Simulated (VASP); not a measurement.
# ZnCd2SeS2 (I4/mmm) in VASP: notebook

Runs on ZnCd2SeS2. Level: PBE. Tasks: relaxation of cell and atoms.

Everything below comes from runs of VASP 6.6.1. Logs are shortened: lines on timing, memory, paths and dates and some standing lists are left out, and cuts for length are marked.

### 1 The crystal as given

The structure is tetragonal, space group I4/mmm (No. 139). Conventional cell: a = 4.307 Å, b = 4.307 Å, c = 12.860 Å, α = 90.00°, β = 90.00°, γ = 90.00°. Zn (site symmetry 4/mmm) is surrounded by 4 Se at 3.05 Å. Around Cd (site symmetry -4m2) lie 4 S at 2.55 Å. Around Se (site symmetry 4/mmm) lie 2 S at 1.85 Å. S (site symmetry 4mm) is surrounded by 1 Se at 1.85 Å.

The cell was built by a generator and needn't be a form met in nature.

### 2 Relaxation of cell and atoms, PBE

The input, INCAR:

```
SYSTEM = ZnCd2SeS2
ALGO = Fast ; EDIFF = 1E-4
EDIFFG = -0.08 ; ENCUT = 520
GGA = PE ; IBRION = 2
ISIF = 3 ; ISMEAR = 0
LASPH = .TRUE. ; LCHARG = .FALSE.
LREAL = .FALSE. ; LWAVE = .FALSE.
NELM = 60 ; NSW = 24
PREC = Normal ; SIGMA = 0.15
```

The input, KPOINTS:

```
k-points
0
G
  5 5 5
  0 0 0
```

The input, POSCAR:

```
ZnCd2SeS2
1.0
   -2.1535798000      2.1535798000      6.4301254500
    2.1535798000     -2.1535798000      6.4301254500
    2.1535798000      2.1535798000     -6.4301254500
Zn Cd Se S
1 2 1 2
Direct
    0.0000000000      0.0000000000      0.0000000000
    0.2500000000      0.7500000000      0.5000000000
    0.7500000000      0.2500000000      0.5000000000
    0.5000000000      0.5000000000      0.0000000000
    0.6441270100      0.6441270100      0.0000000000
    0.3558729900      0.3558729900      0.0000000000
```

Potentials or basis: VASP PAW PBE potentials, release 64 (Zn, Cd, Se, S).

Command:

```console
cat potpaw_PBE.64/Zn/POTCAR potpaw_PBE.64/Cd/POTCAR potpaw_PBE.64/Se/POTCAR potpaw_PBE.64/S/POTCAR > POTCAR
mpirun -np 1 vasp_std > vasp.out
```

OUTCAR:

```text
SYSTEM = ZnCd2SeS2
   EDIFF = 1E-4
   EDIFFG = -0.08
   ENCUT = 520
   GGA = PE
   IBRION = 2
   ISIF = 3
   ISMEAR = 0
   LASPH = .TRUE.
   LREAL = .FALSE.
   NELM = 60
   NSW = 24
   PREC = Normal

 ion  position               nearest neighbor table
   1  0.000  0.000  0.000-
   2  0.250  0.750  0.500-   6 2.55   5 2.55   6 2.55   5 2.55   3 3.05   3 3.05   3 3.05   3 3.05

   3  0.750  0.250  0.500-   6 2.55   5 2.55   6 2.55   5 2.55   2 3.05   2 3.05   2 3.05   2 3.05

   4  0.500  0.500  0.000-   5 1.85   6 1.85
   5  0.644  0.644  0.000-   4 1.85   3 2.55   2 2.55   2 2.55   3 2.55
   6  0.356  0.356  0.000-   4 1.85   3 2.55   2 2.55   2 2.55   3 2.55

  LATTYP: Found a body centered tetragonal cell.
 ALAT       =     4.3071596000
 C/A-ratio  =     2.9857846224

  Lattice vectors:

 A1 = (  -2.1535798000,   2.1535798000,   6.4301254500)
 A2 = (   2.1535798000,  -2.1535798000,   6.4301254500)
 A3 = (   2.1535798000,   2.1535798000,  -6.4301254500)

Analysis of symmetry for initial positions (statically):
=====================================================================
 Subroutine PRICEL returns:
 Original cell was already a primitive cell.

 Routine SETGRP: Setting up the symmetry group for a
 body centered tetragonal supercell.

 Subroutine GETGRP returns: Found 16 space group operations
 (whereof 16 operations were pure point group operations)
 out of a pool of 16 trial point group operations.

The static configuration has the point symmetry D_4h.

Analysis of symmetry for dynamics (positions and initial velocities):
=====================================================================
 Subroutine PRICEL returns:
 Original cell was already a primitive cell.

 Routine SETGRP: Setting up the symmetry group for a
 body centered tetragonal supercell.

 Subroutine GETGRP returns: Found 16 space group operations
 (whereof 16 operations were pure point group operations)
 out of a pool of 16 trial point group operations.

The dynamic configuration has the point symmetry D_4h.

 Subroutine INISYM returns: Found 16 space group operations
 (whereof 16 operations are pure point group operations),
 and found     1 'primitive' translations

----------------------------------------------------------------------------------------

                                     Primitive cell

  volume of cell :     119.2893

  direct lattice vectors                    reciprocal lattice vectors
    -2.153579800  2.153579800  6.430125450     0.000000000  0.232171568  0.077758981
     2.153579800 -2.153579800  6.430125450     0.232171568  0.000000000  0.077758981
[... 75 lines left out ...]
   NGXF,Y,Z  is equivalent  to a cutoff of  18.69, 18.69, 18.69 a.u.
 SYSTEM =  ZnCd2SeS2
   PREC   = normal    normal or accurate (medium, high low for compatibility)
   ISTART =      0    job   : 0-new  1-cont  2-samecut
   ICHARG =      2    charge: 1-file 2-atom 10-const
   ISPIN  =      1    spin polarized calculation?
   LNONCOLLINEAR =      F non collinear calculations
   LSORBIT =      F    spin-orbit coupling
   LASPH  =      T    aspherical Exc in radial PAW
   ENCUT  =  520.0 eV  38.22 Ry    6.18 a.u.  13.23 13.23 13.23*2*pi/ulx,y,z
   NELM   =     60;   NELMIN=  2; NELMDL= -5     # of ELM steps
   EDIFF  = 0.1E-03   stopping-criterion for ELM
   LREAL  =      F    real-space projection
   EDIFFG = -.8E-01   stopping-criterion for IOM
   NSW    =     24    number of steps for IOM
   IBRION =      2    ionic relax: 0-MD 1-quasi-New 2-CG
   NFREE  =      1    steps in history (QN), initial steepest desc. (CG)
   ISIF   =      3    stress and relaxation
   ISYM   =      2    0-nonsym 1-usesym 2-fastsym
   POTIM  = 0.5000    time-step for ionic-motion
   TEBEG  =    0.0;   TEEND  =   0.0 temperature during run
   PSTRESS=    0.0 pullay stress
   NELECT =      54.0000    total number of electrons
   NUPDOWN=      -1.0000    fix difference up-down
   EMIN   =  10.00;   EMAX   =-10.00  energy-range for DOS
   EFERMI =   0.00;   METHOD = LEGACY
   ISMEAR =     0;   SIGMA  =   0.15  broadening in eV -4-tet -1-fermi 0-gaus
   EFERMI_NEDOS =   21; number of points for ismear=-14 and -15
   IALGO  =     68    algorithm
   IMIX   =      4    mixing-type and parameters
     AMIX     =   0.40;   BMIX     =  1.00
     AMIX_MAG =   1.60;   BMIX_MAG =  1.00
  volume/ion in A,a.u.               =      19.88       134.17
  Fermi-wavevector in a.u.,A,eV,Ry     =   1.257011  2.375406 21.498236  1.580076
  Thomas-Fermi vector in A             =   2.390691
   LORBIT       =      0    0 simple, 1 ext, 2 COOP (PROOUT), +10 PAW based schemes
   GGA     = PE    functional components
   LHFCALC =     F    Hartree Fock is set to
   AEXX    =    0.0000 exact exchange contribution
   IVDW    =     0    specifies the selected vdW correction
   LEPSILON=     F    determine dielectric tensor
   LRPA    =     F    only Hartree local field effects (RPA)
 conjugate gradient relaxation of ions
 non-spin polarized calculation
 RMM-DIIS sequential band-by-band and
 Gauss-broadening in eV      SIGMA  =   0.15
  energy-cutoff  :      520.00
  volume of cell :      119.29
 maximum number of plane-waves:      3228
   NGX = 27   NGY = 27   NGZ = 27

--------------------------------------- Ionic step        1  -------------------------------------------

 number of electron      53.9999984 magnetization

 Free energy of the ion-electron system (eV)
  ---------------------------------------------------
  ext. energy  EPLUGINS =         0.00000000
  ---------------------------------------------------
  free energy    TOTEN  =        -7.22695421 eV

  energy without entropy =       -7.21830103  energy(sigma->0) =       -7.22262762

 E-fermi :   4.8710     XC(G=0): -10.2624

 val. band max:        4.7278695149   @ k =  -0.4000   0.4000   0.4000
 cond. band min:       4.9163447693   @ k =  -0.2000   0.2000   0.0000
 fundamental gap:      0.1884752544
 Fermi energy:         4.8710045345
[... 1378 lines left out ...]
  FREE ENERGIE OF THE ION-ELECTRON SYSTEM (eV)
  ---------------------------------------------------
  free  energy   TOTEN  =       -13.9101685193 eV

  energy  without entropy=      -13.8578961753  energy(sigma->0) =      -13.88403235

[... ionic steps 4 to 17 ...]

--------------------------------------- Ionic step       18  -------------------------------------------

 number of electron      53.9999605 magnetization

------------------------ aborting loop because EDIFF is reached ----------------------------------------
[... 75 lines left out ...]
--------------------------------------- Ionic step       20  -------------------------------------------

 number of electron      53.9999610 magnetization

 Free energy of the ion-electron system (eV)
  ---------------------------------------------------
  ext. energy  EPLUGINS =         0.00000000
  ---------------------------------------------------
  free energy    TOTEN  =       -14.71444017 eV

  energy without entropy =      -14.66153539  energy(sigma->0) =      -14.68798778

 E-fermi :   0.9039     XC(G=0):  -8.4459

 val. band max:        0.8900415389   @ k =   0.2000  -0.0000   0.0000
 cond. band min:       0.9219553724   @ k =  -0.2000   0.2000   0.0000
 fundamental gap:      0.0319138335
 Fermi energy:         0.9039003924
[... 661 lines left out ...]
  FREE ENERGIE OF THE ION-ELECTRON SYSTEM (eV)
  ---------------------------------------------------
  free  energy   TOTEN  =       -14.7144401749 eV

  energy  without entropy=      -14.6615353908  energy(sigma->0) =      -14.68798778

 reached required accuracy - stopping structural energy minimisation
```

Run time: 8.1 min. Hardware: 1 thread of Intel Xeon Platinum 8488C (Sapphire Rapids), shared host; peak memory 0.31 GiB.

Results:

```
Free energy                            : -14.7144 eV
Relaxed volume                         : 28.30 Å³/atom
Relaxed cell                           : a = 10.242 Å, b = 10.242 Å, c = 10.242 Å, α = 156.56°, β = 156.56°, γ = 33.38°
Space group after relaxing (to 0.05 Å) : I4/mmm (No. 139)
Energy gained by relaxing              : 1247.9 meV/atom
Ionic steps                            : 20
Pressure after relaxing                : -0.2 GPa
Largest force after relaxing           : 0.006 eV/Å
Band gap on the k mesh                 : none (metal or under the smearing width)
```

Forces in eV/Å, atoms in the order of the input:
```
Zn   0.000  0.000  0.000
Cd   0.000  0.000  0.000
Cd   0.000  0.000  0.000
Se   0.000  0.000  0.000
S    0.000  0.000  0.006
S    0.000  0.000 -0.006
```

Step by step:
| step | energy change (eV) | largest force (eV/Å) | pressure (GPa) | volume (Å³) |
| --- | --- | --- | --- | --- |
| 1 | 0.0000 | 12.4487 | 35.86 | 119.29 |
| 2 | -6.6698 | 0.6210 | -1.46 | 206.02 |
| 3 | -6.6832 | 0.6424 | -1.36 | 204.47 |
| 4 | -6.6976 | 0.6349 | -1.23 | 202.57 |
| 5 | -6.7210 | 0.6341 | -1.01 | 198.54 |
| 6 | -6.5186 | 1.2715 | 4.04 | 156.78 |
| 7 | -6.6673 | 0.8523 | -0.11 | 194.29 |
| 8 | -6.6599 | 0.8393 | -0.23 | 196.69 |
| 9 | -6.8339 | 0.8768 | -0.30 | 195.58 |
| 10 | -7.2231 | 0.6160 | -1.27 | 191.27 |
| 11 | -5.8644 | 1.0906 | -8.22 | 178.67 |
| 12 | -7.2679 | 0.3562 | -2.07 | 190.49 |
| 13 | -7.3738 | 0.6641 | 0.16 | 178.44 |
| 14 | -7.3779 | 0.7629 | 0.72 | 175.55 |
| 15 | -7.4425 | 0.3770 | 0.34 | 172.10 |
| 16 | -7.4650 | 0.0490 | 0.03 | 168.89 |
| 17 | -7.4826 | 0.0882 | 0.10 | 168.97 |
| 18 | -7.4869 | 0.1122 | 0.24 | 169.01 |
| 19 | -7.4870 | 0.1231 | 0.12 | 169.01 |
| 20 | -7.4875 | 0.0063 | -0.25 | 169.80 |

Final structure:
```
Zn Cd Se S
1.0
    -2.08013    2.08013    9.81041
     2.08013   -2.08013    9.81041
     2.08013    2.08013   -9.81041
Zn Cd Se S
1 2 1 2
Cartesian
  0.0000 0.0000 19.6208
  2.0801 0.0000 4.9052
  0.0000 2.0801 4.9052
  0.0000 0.0000 9.8104
  0.0000 0.0000 13.1400
  0.0000 0.0000 6.4808
```

Caveat: the k mesh is coarse (spacing up to 0.41 Å⁻¹), so the values aren't converged; the volume moved by over 15 % at a fixed basis, so the end points are rough; the relaxation stopped at a loose force limit of 0.08 eV/Å, so its end isn't a converged minimum.

### 3 Relaxation of cell and atoms, PBE

This run uses another cell than the first one, of 21.89 Å³/atom, 1.101 times its volume.

INCAR is that of step 2.

KPOINTS is that of step 2.

The input, POSCAR:

```
ZnCd2SeS2
1.0
   -1.9780000000      1.9780000000      8.3925000000
    1.9780000000     -1.9780000000      8.3925000000
    1.9780000000      1.9780000000     -8.3925000000
Zn Cd Se S
1 2 1 2
Direct
    0.0000000000      0.0000000000      0.0000000000
    0.3333300000      0.3333300000      0.0000000000
    0.6666700000      0.6666700000      0.0000000000
    0.2500000000      0.7500000000      0.5000000000
    0.5833300000      0.0833300000      0.5000000000
    0.9166700000      0.4166700000      0.5000000000
```

Potentials or basis: VASP PAW PBE potentials, release 64 (Zn, Cd, Se, S).

Command:

```console
cat potpaw_PBE.64/Zn/POTCAR potpaw_PBE.64/Cd/POTCAR potpaw_PBE.64/Se/POTCAR potpaw_PBE.64/S/POTCAR > POTCAR
mpirun -np 1 vasp_std > vasp.out
```

OUTCAR:

```text
SYSTEM = ZnCd2SeS2
   EDIFF = 1E-4
   EDIFFG = -0.08
   ENCUT = 520
   GGA = PE
   IBRION = 2
   ISIF = 3
   ISMEAR = 0
   LASPH = .TRUE.
   LREAL = .FALSE.
   NELM = 60
   NSW = 24
   PREC = Normal

 ion  position               nearest neighbor table
   1  0.000  0.000  0.000-   5 2.42   6 2.42   5 2.42   6 2.42
   2  0.333  0.333  0.000-   4 2.42   4 2.42   6 2.42   6 2.42
   3  0.667  0.667  0.000-   4 2.42   4 2.42   5 2.42   5 2.42
   4  0.250  0.750  0.500-   2 2.42   3 2.42   2 2.42   3 2.42
   5  0.583  0.083  0.500-   1 2.42   1 2.42   3 2.42   3 2.42
   6  0.917  0.417  0.500-   1 2.42   1 2.42   2 2.42   2 2.42

  LATTYP: Found a body centered tetragonal cell.
 ALAT       =     3.9560000000
 C/A-ratio  =     4.2429221436

  Lattice vectors:

 A1 = (  -1.9780000000,   1.9780000000,   8.3925000000)
 A2 = (   1.9780000000,  -1.9780000000,   8.3925000000)
 A3 = (   1.9780000000,   1.9780000000,  -8.3925000000)

Analysis of symmetry for initial positions (statically):
=====================================================================
 Subroutine PRICEL returns:
 Original cell was already a primitive cell.

[... 161 lines left out ...]

--------------------------------------- Ionic step        1  -------------------------------------------

 number of electron      54.0000043 magnetization

 Free energy of the ion-electron system (eV)
  ---------------------------------------------------
  ext. energy  EPLUGINS =         0.00000000
  ---------------------------------------------------
  free energy    TOTEN  =       -17.06681033 eV

  energy without entropy =      -17.06681033  energy(sigma->0) =      -17.06681033

------------------------ aborting loop because EDIFF is reached ----------------------------------------

  FORCE on cell =-STRESS in cart. coord.  units (eV):
  Direction    XX          YY          ZZ          XY          YZ          ZX
  --------------------------------------------------------------------------------------
  -------------------------------------------------------------------------------------
  Total       10.4689611     10.4689611     10.3002240      0.0000000      0.0000000      0.0000000
  in kB      127.7056911    127.7056911    125.6473512      0.0000000      0.0000000      0.0000000
  external PRESSURE =     127.0195778 kB  Pullay stress =       0.0000000 kB
[... 227 lines left out ...]
--------------------------------------- Ionic step        7  -------------------------------------------

 number of electron      53.9999961 magnetization

 Free energy of the ion-electron system (eV)
  ---------------------------------------------------
  ext. energy  EPLUGINS =         0.00000000
  ---------------------------------------------------
  free energy    TOTEN  =       -18.30897596 eV

  energy without entropy =      -18.30897575  energy(sigma->0) =      -18.30897586

 E-fermi :   1.5534     XC(G=0):  -8.9817

 val. band max:        1.0893052110   @ k =   0.0000   0.0000   0.0000
 cond. band min:       1.9988335063   @ k =   0.0000   0.0000   0.0000
 fundamental gap:      0.9095282953
 Fermi energy:         1.5533906951

 k-point     1 :       0.0000    0.0000    0.0000
  band No.  band energies     occupation
      1     -11.4148      2.00000
      2     -10.9293      2.00000
      3     -10.7572      2.00000
      4      -6.5773      2.00000
      5      -6.5773      2.00000
      6      -6.5630      2.00000
[... 652 lines left out ...]
  FREE ENERGIE OF THE ION-ELECTRON SYSTEM (eV)
  ---------------------------------------------------
  free  energy   TOTEN  =       -18.3089759581 eV

  energy  without entropy=      -18.3089757523  energy(sigma->0) =      -18.30897586

 reached required accuracy - stopping structural energy minimisation
```

Wall time 5.4 min (1 thread of Intel Xeon Platinum 8488C (Sapphire Rapids), shared host); peak memory 0.42 GiB.

Results:

| Item | Value |
| --- | --- |
| Free energy | -18.3090 eV |
| Relaxed volume | 25.37 Å³/atom |
| Relaxed cell | a = 9.345 Å, b = 9.345 Å, c = 9.345 Å, α = 154.39°, β = 154.39°, γ = 36.53° |
| Space group after relaxing (to 0.05 Å) | I-4m2 (No. 119) |
| Energy gained by relaxing | 207.0 meV/atom |
| Ionic steps | 7 |
| Pressure after relaxing | -0.3 GPa |
| Largest force after relaxing | 0.053 eV/Å |
| Band gap on the k mesh | 0.91 eV, direct |

Forces in eV/Å, atoms in the order of the input:
```
Zn   0.000  0.000  0.000
Cd   0.000  0.000  0.001
Cd   0.000  0.000 -0.001
Se   0.000  0.000  0.000
S    0.000  0.000  0.053
S    0.000  0.000 -0.053
```

Step by step:
```
step  energy change (eV)  largest force (eV/Å)  pressure (GPa)  volume (Å³)
   1              0.0000                1.8054           12.70       131.34
   2             -0.8601                0.5194           -3.90       167.17
   3             -0.9900                0.7946           -0.84       155.93
   4             -1.0867                0.6380           -0.58       154.37
   5             -1.2365                0.1649            0.44       149.76
   6             -1.2387                0.1152            0.65       149.13
   7             -1.2422                0.0530           -0.33       152.24
```

Final structure:
```yaml
crystal:
  lattice:
    - [-2.07090, 2.07090, 8.87471]
    - [2.07090, -2.07090, 8.87471]
    - [2.07090, 2.07090, -8.87471]
  atoms:
    - { symbol: Zn, position: [0.00000, 0.00000, 0.00000] }
    - { symbol: Cd, position: [0.34418, 0.34418, 0.00000] }
    - { symbol: Cd, position: [0.65582, 0.65582, 0.00000] }
    - { symbol: Se, position: [0.25000, 0.75000, 0.50000] }
    - { symbol: S, position: [0.56939, 0.06939, 0.50000] }
    - { symbol: S, position: [0.93061, 0.43061, 0.50000] }
```

Caveat: the k mesh is coarse (spacing up to 0.45 Å⁻¹), so the values aren't converged; the volume moved by over 15 % at a fixed basis, so the end points are rough; an odd mesh through Γ misses points on the zone boundary, where band edges often lie; the relaxation stopped at a loose force limit of 0.08 eV/Å, so its end isn't a converged minimum. PBE gaps usually lie below the measured ones, often by a third to a half.
